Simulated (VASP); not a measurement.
VASP runs on Zr (hcp) share one base input (PBE GGA, plane waves, VASP's PBE PAW potentials (set 64)) and change the settings named in each case.

**POSCAR**
```
Zr
1
    1.6034680000    -2.8742830000     0.0000000000
    1.6034680000     2.8742830000     0.0000000000
    0.0000000000     0.0000000000     5.0721960000
Zr
2
Direct
  0.3333330000   0.6666670000   0.2500000000
  0.6775980000   0.3442640000   0.7500000000
```

INCAR:
```
ALGO = Normal   ! blocked Davidson
SYSTEM = Zr
LREAL = .FALSE.   ! projection in real space or not
LASPH = .TRUE.   ! aspherical one-centre terms
NELM = 100
GGA = PE   ! PBE
LCHARG = .FALSE.
PREC = Accurate
SIGMA = 0.1   ! width (eV)
ISIF = 2   ! forces and stress, cell fixed
ISMEAR = 1   ! Methfessel-Paxton
ENCUT = 400
LMAXMIX = 4   ! l cut-off of mixed one-centre charges
EDIFF = 1E-6   ! SCF stop (eV)
LWAVE = .FALSE.
```

### KPOINTS
```
Automatic
0
gamma
  12 12 7
```

POTCAR, in this order: Zr_sv (PBE.64 set). Program: vasp_std.

```
change       E(σ→0) (eV/atom)  pressure (GPa)  largest force (eV/Å)  −TS (eV)  plane waves
-----------  ----------------  --------------  --------------------  --------  -----------
base run              -8.5100            0.05                 0.066   -0.0005          864
ENCUT = 150           -7.3470         -151.79                 0.011   -0.0018          206
ENCUT = 225           -8.4858           -2.70                 0.067   -0.0005          372
ENCUT = 375                 …               …                 0.066   -0.0005          783
```

### Question
Fill in the missing entries.

### Answer

- ENCUT = 375, E(σ→0) (eV/atom): -8.5080
- ENCUT = 375, pressure (GPa): -0.22

Left out are runs that ran out of time, are held back, or changed the cell or the kind of run, fixed moments of cells without a moment, rows past the twelfth, gaps on odd meshes, pressures of charged cells and columns that move by less than the noise.

The compound is Zr in the hcp structure. The cell was not relaxed at this level, it is distorted from the ideal structure.
